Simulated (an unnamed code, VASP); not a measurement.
## Y: VASP beside the unnamed code

Aim: how closely do two programs agree when they are given the same cell, functional and k mesh? The cell is taken from a series of runs on this material, whose earlier steps may have relaxed or scaled it; both programs get it as it stands.

Program: the unnamed code. Level of theory: plane waves, with VASP 6.6.1 beside it; zone-centre phonons at PBE. Results are calculated unless marked as measured.

## 1. Set-up

It takes space group P6_3/mmc (No. 194, hexagonal). The conventional cell has a = 3.657 Å, b = 3.657 Å, c = 5.674 Å, α = 90.00°, β = 90.00°, γ = 120.00°. Nearest to Y lie 12 Y at 3.54 to 3.66 Å.

As a file:

```cif
data_structure
_symmetry_space_group_name_H-M 'P 1'
_symmetry_Int_Tables_number 1
_cell_length_a 3.6566
_cell_length_b 3.6566
_cell_length_c 5.6736
_cell_angle_alpha 90.000
_cell_angle_beta 90.000
_cell_angle_gamma 120.000
_cell_volume 65.70
loop_
_atom_site_label
_atom_site_type_symbol
_atom_site_fract_x
_atom_site_fract_y
_atom_site_fract_z
_atom_site_occupancy
Y1 Y 0.66667 0.33333 0.75000 1
Y2 Y 0.33333 0.66667 0.25000 1
```

## 2. VASP: zone-centre phonons, PBE

Second derivatives magnify differences that forces hide, and they need a tight electronic threshold.

Lines of VASP's logs that name or quote its potential files are left out.

INCAR

```
SYSTEM = Y
PREC = Accurate
ENCUT = 500
EDIFF = 1E-08
NELM = 120
ISMEAR = 1
SIGMA = 0.2
LREAL = .FALSE.
ALGO = Normal
GGA = PE
NBANDS = 17
LASPH = .TRUE.
LORBIT = 11
LWAVE = .FALSE.
LCHARG = .FALSE.
ISIF = 2
IBRION = 8
GGA_COMPAT = .FALSE.
KPAR = 2
```

POSCAR

```
Y
1.0
    3.6565735985      0.0000000000      0.0000000000
   -1.8282867993      3.1666856271      0.0000000000
    0.0000000000      0.0000000000      5.6736234493
Y
2
Direct
    0.6666666667      0.3333333333      0.7500000000
    0.3333333333      0.6666666667      0.2500000000
```

KPOINTS

```
Automatic mesh
0
Gamma
15 15 8
0 0 0
```

Potentials, in the order of the species: Y_sv (PBE family, release 64).

Run with:

```
> mpirun -np 2 vasp_std
```

Numbers of over 12 decimals in the logs are rounded to 6 here.

What it wrote:

```text
[banner, memory and clock lines left out]
running    2 mpi-ranks, on    1 nodes
 distrk:  each k-point on    1 cores,    2 groups
 distr:  one band on    1 cores,    1 groups

 POSCAR found type information on POSCAR Y
 POSCAR found :  1 types and       2 ions
 LDA part: xc-table for (Slater+PW92), standard interpolation
 POSCAR, INCAR and KPOINTS ok, starting setup
 FFT: planning ... GRIDC
 FFT: planning ... GRID_SOFT
 FFT: planning ... GRID
 WAVECAR not read
 entering main loop
       N       E                     dE             d eps       ncg     rms          rms(c)
DAV:   1     0.860841083269E+02    0.86084E+02   -0.11259E+04  4598   0.120E+03
DAV:   2    -0.615183614968E+01   -0.92236E+02   -0.90952E+02  5809   0.262E+02
DAV:   3    -0.131007864489E+02   -0.69490E+01   -0.68982E+01  8322   0.437E+01
DAV:   4    -0.132588216542E+02   -0.15804E+00   -0.15791E+00  5500   0.688E+00
DAV:   5    -0.132630984754E+02   -0.42768E-02   -0.42762E-02  6975   0.820E-01    0.329E+01
DAV:   6    -0.129328174226E+02    0.33028E+00   -0.43213E-01  4932   0.421E+00    0.204E+01
DAV:   7    -0.128780425497E+02    0.54775E-01   -0.85019E-01  5872   0.545E+00    0.182E+00
DAV:   8    -0.128674656403E+02    0.10577E-01   -0.16773E-01  5759   0.241E+00    0.127E+00
DAV:   9    -0.128664006546E+02    0.10650E-02   -0.41395E-03  6788   0.411E-01    0.421E-01
DAV:  10    -0.128665692213E+02   -0.16857E-03   -0.18877E-03  5076   0.405E-01    0.358E-01
DAV:  11    -0.128664982345E+02    0.70987E-04   -0.13380E-04  6318   0.104E-01    0.593E-02
DAV:  12    -0.128664917673E+02    0.64672E-05   -0.27781E-05  5355   0.470E-02    0.138E-02
DAV:  13    -0.128664935216E+02   -0.17543E-05   -0.36891E-06  5800   0.164E-02    0.302E-03
DAV:  14    -0.128664936424E+02   -0.12078E-06   -0.11171E-07  6595   0.246E-03    0.489E-04
DAV:  15    -0.128664936349E+02    0.74883E-08   -0.48960E-09  3822   0.427E-04
   1 F= -.12866494E+02 E0= -.12865558E+02  d E =-.280716E-02
 Linear response reoptimize wavefunctions to high precision
DAV:   1    -0.128664936220E+02    0.12854E-07   -0.11505E-09  3891   0.251E-04
DAV:   2    -0.128664936221E+02   -0.32742E-10   -0.23781E-10  3246   0.930E-05
 Linear response DOF=           2
 Linear response progress:
  Degree of freedom:   1/  2
       N       E                     dE             d eps       ncg     rms          rms(c)
RMM:   1    -0.273585337054E+00   -0.27359E+00    0.41236E+00 22618   0.109E+01
RMM:   2    -0.261362498934E+00    0.12223E-01   -0.19707E-01 33377   0.204E+00    0.159E-01
RMM:   3    -0.262912404924E+00   -0.15499E-02   -0.15158E-02 38596   0.605E-01    0.752E-02
RMM:   4    -0.263277581189E+00   -0.36518E-03   -0.25297E-03 45780   0.217E-01    0.295E-02
RMM:   5    -0.263341360459E+00   -0.63779E-04   -0.48400E-04 47375   0.934E-02    0.171E-02
RMM:   6    -0.263266808040E+00    0.74552E-04   -0.11091E-04 48592   0.376E-02    0.678E-03
RMM:   7    -0.263219460470E+00    0.47348E-04   -0.10426E-04 48465   0.188E-02    0.219E-03
RMM:   8    -0.263207908713E+00    0.11552E-04   -0.94002E-05 49351   0.104E-02    0.165E-03
RMM:   9    -0.263192820295E+00    0.15088E-04   -0.63875E-05 48512   0.693E-03    0.483E-04
RMM:  10    -0.263197201049E+00   -0.43808E-05   -0.49709E-05 49421   0.480E-03    0.784E-04
RMM:  11    -0.263195815311E+00    0.13857E-05   -0.29964E-05 48975   0.368E-03    0.484E-04
RMM:  12    -0.263194935060E+00    0.88025E-06   -0.20376E-05 49013   0.300E-03    0.161E-04
RMM:  13    -0.263195178345E+00   -0.24329E-06   -0.12571E-05 48602   0.252E-03    0.331E-04
RMM:  14    -0.263194810478E+00    0.36787E-06   -0.84511E-06 48423   0.218E-03    0.273E-04
[...]
RMM:  27    -0.263192588795E+00    0.23740E-06   -0.69301E-08 49002   0.807E-04    0.178E-04
RMM:  28    -0.263191952058E+00    0.63674E-06   -0.93704E-08 48007   0.781E-04    0.899E-05
RMM:  29    -0.263191464082E+00    0.48798E-06   -0.92128E-08 48875   0.750E-04    0.295E-05
RMM:  30    -0.263191318609E+00    0.14547E-06   -0.13595E-07 49956   0.718E-04    0.146E-05
RMM:  31    -0.263191215480E+00    0.10313E-06   -0.95790E-08 50093   0.694E-04    0.118E-05
RMM:  32    -0.263191250397E+00   -0.34917E-07   -0.97056E-08 49431   0.672E-04    0.198E-05
RMM:  33    -0.263191264148E+00   -0.13751E-07   -0.62843E-08 49184   0.653E-04    0.303E-05
RMM:  34    -0.263191268858E+00   -0.47101E-08   -0.72170E-08 48290   0.636E-04    0.386E-05
 first order change of Fermi-energy   0.10861E-04
 force on displaced ion       1 direction 1 :  -1.278  -0.000   0.000
 Linear response progress:
  Degree of freedom:   2/  2
       N       E                     dE             d eps       ncg     rms          rms(c)
RMM:   1    -0.313797864735E+00   -0.31380E+00    0.42395E+00  7655   0.109E+01
RMM:   2    -0.304768303450E+00    0.90296E-02   -0.20069E-01 11439   0.199E+00    0.298E-01
RMM:   3    -0.307262619867E+00   -0.24943E-02   -0.14518E-02 12751   0.581E-01    0.155E-01
RMM:   4    -0.307821746483E+00   -0.55913E-03   -0.20575E-03 14699   0.220E-01    0.329E-02
RMM:   5    -0.307743737166E+00    0.78009E-04   -0.42028E-04 15404   0.943E-02    0.178E-02
RMM:   6    -0.307622132328E+00    0.12160E-03   -0.88766E-05 16117   0.411E-02    0.807E-03
RMM:   7    -0.307490506063E+00    0.13163E-03   -0.24655E-05 15987   0.171E-02    0.569E-03
RMM:   8    -0.307473523905E+00    0.16982E-04   -0.11715E-05 15834   0.898E-03    0.125E-03
RMM:   9    -0.307460729228E+00    0.12795E-04   -0.48654E-06 16389   0.533E-03    0.589E-04
RMM:  10    -0.307454672074E+00    0.60572E-05   -0.25882E-06 16257   0.346E-03    0.265E-04
RMM:  11    -0.307456372495E+00   -0.17004E-05    0.73534E-07 16359   0.253E-03    0.163E-04
RMM:  12    -0.307456028433E+00    0.34406E-06    0.16807E-06 16283   0.201E-03    0.169E-04
RMM:  13    -0.307457291412E+00   -0.12630E-05    0.19313E-06 16135   0.170E-03    0.386E-04
RMM:  14    -0.307456848261E+00    0.44315E-06    0.18199E-06 15838   0.150E-03    0.263E-04
RMM:  15    -0.307456309878E+00    0.53838E-06    0.18479E-06 16058   0.133E-03    0.210E-04
RMM:  16    -0.307456340913E+00   -0.31035E-07    0.18409E-06 16093   0.119E-03    0.253E-04
RMM:  17    -0.307456376628E+00   -0.35715E-07    0.17696E-06 15757   0.109E-03    0.291E-04
RMM:  18    -0.307456390322E+00   -0.13694E-07    0.14121E-06 15814   0.101E-03    0.320E-04
RMM:  19    -0.307456103738E+00    0.28658E-06    0.13666E-06 15699   0.948E-04    0.299E-04
 first order change of Fermi-energy   0.62586E-04
 force on displaced ion       1 direction 3 :   0.000  -0.000  -3.694
 Linear response finished
```

OUTCAR, selected parts (step 2):

```text
ion  position               nearest neighbor table
   1  0.667  0.333  0.750-   2 3.54   2 3.54   2 3.54   2 3.54   2 3.54   2 3.54
   2  0.333  0.667  0.250-   1 3.54   1 3.54   1 3.54   1 3.54   1 3.54   1 3.54

  LATTYP: Found a hexagonal cell.
 ALAT       =     3.6565735985
 C/A-ratio  =     1.5516229324

 Subroutine GETGRP returns: Found 24 space group operations
 (whereof 12 operations were pure point group operations)

The static configuration has the point symmetry D_3d.
 The point group associated with its full space group is D_6h.

 Found    135 irreducible k-points:

   k-points           NKPTS =    135   k-points in BZ     NKDIM =    135   number of bands    NBANDS=     17

   dimension x,y,z NGX =    28 NGY =   28 NGZ =   42
   dimension x,y,z NGXF=    56 NGYF=   56 NGZF=   84

   ENCUT  =  500.0 eV  36.75 Ry    6.06 a.u.   6.67  6.67 10.34*2*pi/ulx,y,z

   NELECT =      22.0000    total number of electrons

 k-points in reciprocal lattice and weights: Automatic mesh
   0.00000000  0.00000000  0.00000000       0.001
   0.06666667  0.00000000  0.00000000       0.003
   0.13333333  0.00000000  0.00000000       0.003
   0.20000000 -0.00000000  0.00000000       0.003
   0.26666667  0.00000000  0.00000000       0.003
   0.33333333 -0.00000000  0.00000000       0.003
   0.40000000  0.00000000  0.00000000       0.003
   0.46666667 -0.00000000  0.00000000       0.003
   0.06666667  0.06666667  0.00000000       0.003
[...]
0.33333333  0.26666667  0.50000000       0.007
   0.33333333  0.33333333  0.50000000       0.001

 average (electrostatic) potential at core
       1 -37.7471       2 -37.7471

  Total       -0.0465235     -0.0465235     -0.0471046      0.0000000      0.0000000      0.0000000
  in kB       -1.1346016     -1.1346016     -1.1487731      0.0000000      0.0000000      0.0000000
  external PRESSURE =      -1.1393254 kB  Pullay stress =       0.0000000 kB

  energy-cutoff  :      500.00
  volume of cell :       65.70
      direct lattice vectors                 reciprocal lattice vectors
     3.656573599  0.000000000  0.000000000     0.273480069  0.157893791  0.000000000
    -1.828286799  3.166685627  0.000000000     0.000000000  0.315787583  0.000000000
     0.000000000  0.000000000  5.673623449     0.000000000  0.000000000  0.176254207

 POSITION                                       TOTAL-FORCE (eV/Angst)
 -----------------------------------------------------------------------------------
      1.82829      1.05556      4.25522         0.000000     -0.000000      0.000000
     -0.00000      2.11112      1.41841        -0.000000      0.000000      0.000000
 -----------------------------------------------------------------------------------
    total drift:                               -0.000000      0.000000     -0.000000

 Eigenvectors and eigenvalues of the dynamical matrix
 ----------------------------------------------------

   1 f  =    4.506355 THz    28.314261 2PiTHz  150.315810 cm-1    18.636777 meV
             X         Y         Z           dx          dy          dz
      1.828287  1.055562  4.255218     0.000000    0.000000   -0.707107
     -0.000000  2.111124  1.418406    -0.000000    0.000000    0.707107

   2 f  =    2.650489 THz    16.653516 2PiTHz   88.410807 cm-1    10.961538 meV
             X         Y         Z           dx          dy          dz
      1.828287  1.055562  4.255218    -0.540196    0.456276   -0.000000
     -0.000000  2.111124  1.418406     0.540196   -0.456276    0.000000

   3 f  =    2.650489 THz    16.653516 2PiTHz   88.410807 cm-1    10.961538 meV
             X         Y         Z           dx          dy          dz
      1.828287  1.055562  4.255218    -0.456276   -0.540196   -0.000000
     -0.000000  2.111124  1.418406     0.456276    0.540196    0.000000

   4 f  =    0.000000 THz     0.000000 2PiTHz    0.000001 cm-1     0.000000 meV
             X         Y         Z           dx          dy          dz
      1.828287  1.055562  4.255218    -0.695467    0.127775   -0.000000
     -0.000000  2.111124  1.418406    -0.695467    0.127775    0.000000

   5 f  =    0.000000 THz     0.000000 2PiTHz    0.000000 cm-1     0.000000 meV
             X         Y         Z           dx          dy          dz
      1.828287  1.055562  4.255218    -0.000000    0.000000    0.707107
     -0.000000  2.111124  1.418406     0.000000    0.000000    0.707107

   6 f/i=    0.000000 THz     0.000000 2PiTHz    0.000000 cm-1     0.000000 meV
             X         Y         Z           dx          dy          dz
      1.828287  1.055562  4.255218     0.127775    0.695467   -0.000000
     -0.000000  2.111124  1.418406     0.127775    0.695467    0.000000

 ELASTIC MODULI CONTR FROM IONIC RELAXATION (kBar)
 Direction    XX          YY          ZZ          XY          YZ          ZX
 --------------------------------------------------------------------------------
 XX         -37.7557     37.7557      0.0000      0.0000      0.0000      0.0000
 YY          37.7557    -37.7557     -0.0000      0.0000     -0.0000     -0.0000
 ZZ           0.0000     -0.0000     -0.0000      0.0000     -0.0000     -0.0000
 XY           0.0000      0.0000      0.0000    -37.7557     -0.0000     -0.0000
 YZ           0.0000     -0.0000     -0.0000     -0.0000     -0.0000     -0.0000
 ZX           0.0000     -0.0000     -0.0000     -0.0000     -0.0000     -0.0000
 --------------------------------------------------------------------------------
```

Energies printed during the response cycles are not total energies of the cell.

## 3. The unnamed code: zone-centre phonons, PBE

The unnamed code runs on its PAW soft_1 files.

The same cell, functional, mesh and smearing now go to the unnamed code, which takes its cutoff from its data sets.

input.yaml

```yaml
crystal:
  lattice:
    - [3.6565735985, 0.0, 0.0]
    - [-1.8282867993, 3.1666856271, 0.0]
    - [0.0, 0.0, 5.6736234493]
  atoms:
    - { symbol: "Y", position: [0.6666666667, 0.3333333333, 0.75] }
    - { symbol: "Y", position: [0.3333333333, 0.6666666667, 0.25] }
kpoints:
  mp_grid: { grid: [15, 15, 8] }
hamiltonian:
  xc: pbe
  pseudopotentials: { kind: paw, paw: { folder: soft_1 } }
scf:
  occupations: { method: methfessel_paxton, width: 0.2 }
output:
  eigenvalues: true
phonons:
  method: dfpt
```

Run with:

```
> dft run input.yaml --threads 8 --pin off --max-ram 16384MiB --backend cpu --events-out ev --progress --plain --runs-dir out
```

What it wrote:

```text
zone centre: on kpoints.mp_grid the ground state, and the responses unless they are solved on pairs of k-points, stand on 320 of the mesh's 1800 k-points, reduced under 4 symmetry operations, with k and −k counted as one. Each operation leaves every solved displacement unchanged or reverses it
Engine: dft, aarch64-unknown-linux-gnu
Pseudopotentials: kind: paw
Pseudopotential: Y, paw, valence charge 11, recommended cutoff 420 eV (normal), soft_1/Y.paw
Functional definition: PBE
  parameter kappa = 0.804
  parameter beta = 0.066725
  exchange = pbe_x(kappa = kappa, mu = beta*pi^2/3)
  correlation = pbe_c(beta = beta)
Crystal: 2 atoms, lattice volume = 65.696 Å³
Basis set: ecut = 420 eV, 1267 PW (Γ), exchange–correlation on 50×50×80 points (8 copies of the dense FFT grid, shifted against one another)
Bands: 15, of which v1, the nominal top of the filled ones, is band 11 counted from 1 (10 counted from 0)
Symmetry: 24 space group operations
k-points: 320 of 1800 (irreducible under 4 space group operations, time reversal used)
Non-local potential: Y, projectors of the file, l = 0: 3, l = 1: 2, l = 2: 2, l = 3: 1
PAW form: soft (Blöchl's): semilocal exchange-correlation on the pseudo side does not see the compensation charge
PAW one-centre angular grid: Y, 590 points (default); XC on 64 Gauss nodes
Initial density: superposition of atomic densities (chi_scale 0.1, normalization cell)
Initial wavefunctions: pseudopotential atomic-orbital guess
Functional: x = pbe(κ = 0.804, μ = 0.219515), c = pbe(β = 0.066725)
SCF iter   1: F=—  HF=-7697.430816 eV  |F-HF|=—  |Δ(HF+E_count)|=         —  Δρ=1.38e-2  dr2=1.91e-1  ethr=3.10e-3  ⟨swp⟩=4.3  Hψ=20185  notcnv=0
preconditioner: auto → Kerker (q_TF=auto, 2.274 Å⁻¹)  [metal: Δε(μ)=0.021 eV  Ē_g=2.591 eV  σ=0.200 eV  W_gap=0.09  n_scr=22 (ndim 8)  ℏωp=11.2 eV  f_vac=0.000  D(μ)=3.96/eV (n_scr^D=34)]
SCF iter   2: F=—  HF=-7697.400820 eV  |F-HF|=—  |Δ(HF+E_count)|=   3.00e-2  S|Δr|=    0.00e0  Δρ=8.86e-3  dr2=7.89e-2  ethr=8.66e-4  ⟨swp⟩=1.0  Hψ=7360  notcnv=0
SCF iter   3: F=—  HF=-7697.382613 eV  |F-HF|=—  |Δ(HF+E_count)|=   1.82e-2  S|Δr|=    0.00e0  Δρ=1.42e-3  dr2=1.29e-3  ethr=3.59e-4  ⟨swp⟩=2.8  Hψ=8353  notcnv=0
SCF iter   4: F=—  HF=-7697.382672 eV  |F-HF|=—  |Δ(HF+E_count)|=   5.87e-5  S|Δr|=    0.00e0  Δρ=2.10e-4  dr2=2.59e-5  ethr=5.87e-6  ⟨swp⟩=1.9  Hψ=6862  notcnv=0
SCF iter   5: F=—  HF=-7697.382670 eV  |F-HF|=—  |Δ(HF+E_count)|=   1.80e-6  S|Δr|=    0.00e0  Δρ=5.02e-5  dr2=1.25e-6  ethr=1.18e-7  ⟨swp⟩=2.1  Hψ=8357  notcnv=0
SCF iter   6: F=—  HF=-7697.382670 eV  |F-HF|=—  |Δ(HF+E_count)|=   1.05e-7  S|Δr|=    0.00e0  Δρ=9.55e-6  dr2=5.04e-8  ethr=5.67e-9  ⟨swp⟩=1.0  Hψ=4808  notcnv=0
SCF iter   7: F=—  HF=-7697.382670 eV  |F-HF|=—  |Δ(HF+E_count)|=   1.80e-8  S|Δr|=    0.00e0  Δρ=1.29e-6  dr2=9.71e-10  ethr=2.29e-10  ⟨swp⟩=2.0  Hψ=7647  notcnv=0
SCF iter   8: F=—  HF=-7697.382670 eV  |F-HF|=—  |Δ(HF+E_count)|=  2.64e-10  S|Δr|=    0.00e0  Δρ=1.97e-7  dr2=2.48e-11  ethr=4.41e-12  ⟨swp⟩=2.2  Hψ=6086  notcnv=0
SCF iter   9: F=-7697.382670 eV  HF=-7697.382670 eV  |F-HF|=5.46e-12  |Δ(HF+E_count)|=  9.09e-12  S|Δr|=    0.00e0  Δρ=3.50e-8  dr2=6.70e-13  ethr=1.00e-12  ⟨swp⟩=5.0  Hψ=18160  notcnv=0
SCF 1 converged in 9 iterations: F = -7697.382670 eV  dr2 = 6.70e-13
  greatest PAW one-centre occupation: 0.993 electrons in one spin orbital (limit 2), on the Y atom at site 1 (counted from 0), in its partial waves of l = 0
DFPT response loops at Γ: preconditioner auto → Kerker (q_TF=auto, 2.274 Å⁻¹) (partly filled bands, converged f_vac=0.000); β = 1.00, the filter's whole step (`scf.mixing.beta` (0.50) is not read by the response loops under this deck's `scf.mixing.preconditioner`; to damp them name `kerker` or `kerker_dos`, under which they read `scf.mixing.beta`, and type it under 1.00, their step now; both keys bind the ground state too); Broyden in place of MSR1
SCF converged after 9 iterations
Stability not checked: this state was not tested for a lower state beside it, because cold or Methfessel-Paxton smearing, or corrected tetrahedra, fill the levels in a way that the test cannot read (fill_not_monotonic; see scf.lower_state_search)
Free energy (F): -7697.382670 eV
Harris-Foulkes:  -7697.382670 eV  (|F-HF|=5.46e-12)
Internal energy: -7697.379838 eV  (E = F + TS)
E sigma→0 (E₀):  -7697.381962 eV
Entropy (-TS):   -0.002833 eV (-1.416 meV/atom)
Fermi energy:    9.370312 eV
--- Per-component energies (eV) ---
  E_band       = -242.883421
  E_kinetic    = 630.264151
  E_local      = -1204.992693  (includes V_loc(G=0)·N_el)
  E_nonlocal   = 53.838306
  E_hartree    = 382.162452
  E_xc         = -356.635831
  E_vxc        = -410.118487  (∫ρ·V_xc dr)
  E_paw        = -5631.304204  (= ΣΔE_a)
  E_vpaw       = -76.199638  (= ΣTr[D̂ρ^β])
  E_aug_tail   = 0.000046  (compensation charges beyond the density's cutoff)
  E_ewald      = -1570.712064
  E_smearing   = -0.002833  (= −TS)
  E_closure    = 0.000000  (closes the sum)
  Σ components = -7697.382670   (vs F -7697.382670, Δ=0.00e0)
--- Band table (eV; the first three rows and the last of 320) ---
  k-point 0: bands = [... 7 lower, -12.9648, 4.7278, 7.5459, 10.3278, 11.1074, 11.1074, 11.5024, 11.7336]
  k-point 1: bands = [... 7 lower, -12.9894, 4.8316, 7.4758, 10.2284, 11.0407, 11.0407, 11.3993, 11.6388]
  k-point 2: bands = [... 7 lower, -13.0201, 5.1329, 7.2241, 10.0844, 10.9472, 10.9472, 11.1182, 11.4202]
  k-point 319: bands = [... 7 lower, -13.0787, 8.0233, 8.0233, 9.5153, 9.5153, 10.1303, 10.1303, 11.8947]
--- Phonons (Γ-DFPT): 2 representative perturbations + reference, on 320 of 1800 k-points (Σ response iterations 6) ---
  k mesh reduced under 4 symmetry operations, with k and −k counted as one. Each operation leaves every solved displacement unchanged or reverses it
  ASR residual: 1.464e-5 → 0.000e0 eV/Å²; symmetrization residual: 1.419e-10 eV/Å²
  ASR residual per site (eV/Å²): 1.46e-5 1.46e-5
  Γ frequencies (cm⁻¹): 0.00 0.00 0.00 88.28 88.28 150.57
  non-analytic LO–TO correction: not included (Born effective charges unavailable; polar crystals: no LO–TO splitting at Γ)
```

Elapsed: 14 s, on 8 threads of Arm Neoverse V1, shared host; peak memory 1.1 GiB.

The column dr2 measures how far the density is from self-consistency, as an energy; F and HF (Harris–Foulkes) agree once it is small.

## 4. Comparison

Known differences besides the PAW data sets themselves: the cutoff is 420 eV in the unnamed code and 500 eV in VASP. Total energies have different zeros and are not compared.

Both answers:

| quantity | unnamed code | VASP | difference |
| --- | --- | --- | --- |
| mode 4 to 5 (cm⁻¹) | 88.3 | 88.4 | -0.15 % |
| mode 6 (cm⁻¹) | 150.6 | 150.3 | +0.17 % |

## 5. What came out

```yaml
difference_in_mode_6_zone_centre_phonons_pbe: 0.17 %
```

What this shows: The difference in mode 6 is 0.17 % (zone-centre phonons, PBE), within the 3 % picked in this series as the mark of a large difference. How closely two codes agree says nothing of how well the functional describes the real material.

[Lines on the potential files, build, host, timing and source positions are cut from VASP's logs without a mark.]

[Logs are printed without paths, hosts, clocks, repeated set-up lines and the standing remarks that a program may print on its own settings, such as how far it seeks lower states.]

[Hosts, paths, dates, database ids (printed as entryN), source tags and the programs' standing remarks are cut or masked in the printed files.]
